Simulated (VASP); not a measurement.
Consider the following.

```xyz
6
Lattice="4.4862 0.0000 0.0000 0.0000 4.4862 0.0000 0.0000 0.0000 3.1624" Properties=species:S:1:pos:R:3 pbc="T T T"
Ir     0.0000     0.0000     0.0000
Ir     2.2431     2.2431     1.5812
O      1.3848     1.3848     0.0000
O      3.6279     0.8583     1.5812
O      0.8583     3.6279     1.5812
O      3.1014     3.1014     0.0000
```

Method: PBEsol GGA, VASP's PBE PAW potentials (set 64) (plane waves; VASP 6.6.1). Settings: 600 eV cut-off, 10×10×14 Γ-centred mesh, first-order Methfessel-Paxton smearing of 0.10 eV, potentials Ir O.

Each row applies one change to this cell, which was relaxed at other settings and keeps the small stress of the first row; at a fixed cut-off the stress holds a Pulay part, so it need not integrate to ΔE exactly. Stress is in GPa, positive when the cell is compressed.

```
change                                ΔE (meV/atom)    σxx    σyy    σzz  largest shear component, with its sign (GPa)
------------------------------------  -------------  -----  -----  -----  --------------------------------------------
none                                            0.0  -0.16  -0.16  -0.06                                          0.00
atom 6 (O) moved by 0.020 Å along z             0.8  -0.13  -0.13  -0.01                                         -0.56
atom 6 (O) moved by -0.020 Å along z            0.8  -0.13  -0.13  -0.02                                          0.56
atom 6 (O) moved by 0.040 Å along z             3.1  -0.06  -0.06   0.14                                         -1.13
atom 6 (O) moved by -0.040 Å along z            3.1  -0.06  -0.06   0.13                                          1.13
atom 6 (O) moved by 0.070 Å along z             ___    ___    ___    ___                                           ___
```

Problem. Fill in the missing entries.

Solution. 
- atom 6 (O) moved by 0.070 Å along z, ΔE (meV/atom): 9.5
- atom 6 (O) moved by 0.070 Å along z, σxx: 0.14
- atom 6 (O) moved by 0.070 Å along z, σyy: 0.14
- atom 6 (O) moved by 0.070 Å along z, σzz: 0.55
- atom 6 (O) moved by 0.070 Å along z, largest shear component, with its sign (GPa): -1.99

Failed runs are left out, and for metals the shear rows, which the mesh's noise covers.

The compound is IrO2 in the rutile structure.
